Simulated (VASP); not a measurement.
Data:

```xyz
2
Lattice="3.1500 0.0000 0.0000 0.0000 3.1500 0.0000 0.0000 0.0000 3.1500" Properties=species:S:1:pos:R:3 pbc="T T T"
Zn     1.5750     1.5750     1.5750
Au     0.0000     0.0000     0.0000
```

Method: revPBE GGA, VASP's PBE PAW potentials (set 64) (plane waves; VASP). Numerical set-up: 520 eV cut-off, 10×10×10 Γ-centred mesh, first-order Methfessel-Paxton smearing of 0.10 eV, potentials Zn Au.

Energy and stress use the plane-wave basis of the starting cell.

**Question.** The ions, cell shape and volume are relaxed. Give the cell that the relaxation ends in.

**Answer.** 
```xyz
2
Lattice="3.2105 0.0000 0.0000 0.0000 3.2105 0.0000 0.0000 0.0000 3.2105" Properties=species:S:1:pos:R:3 pbc="T T T"
Zn     1.6053     1.6053     1.6053
Au     0.0000     0.0000     0.0000
```
Space group Pm-3m (221), at a tolerance of 0.03 Å.

**Question.** How do energy and volume change from the first to the last step?

**Answer.** The energy (σ→0) changes by -19.2 meV/atom and the volume by +5.9 %, in 3 ionic steps.

The compound is AuZn in the CsCl type structure. This run relaxes it. Symmetry was kept, so distortions that lower it aren't found. The electron count is odd and the run is not spin-polarised, which forces a metal.
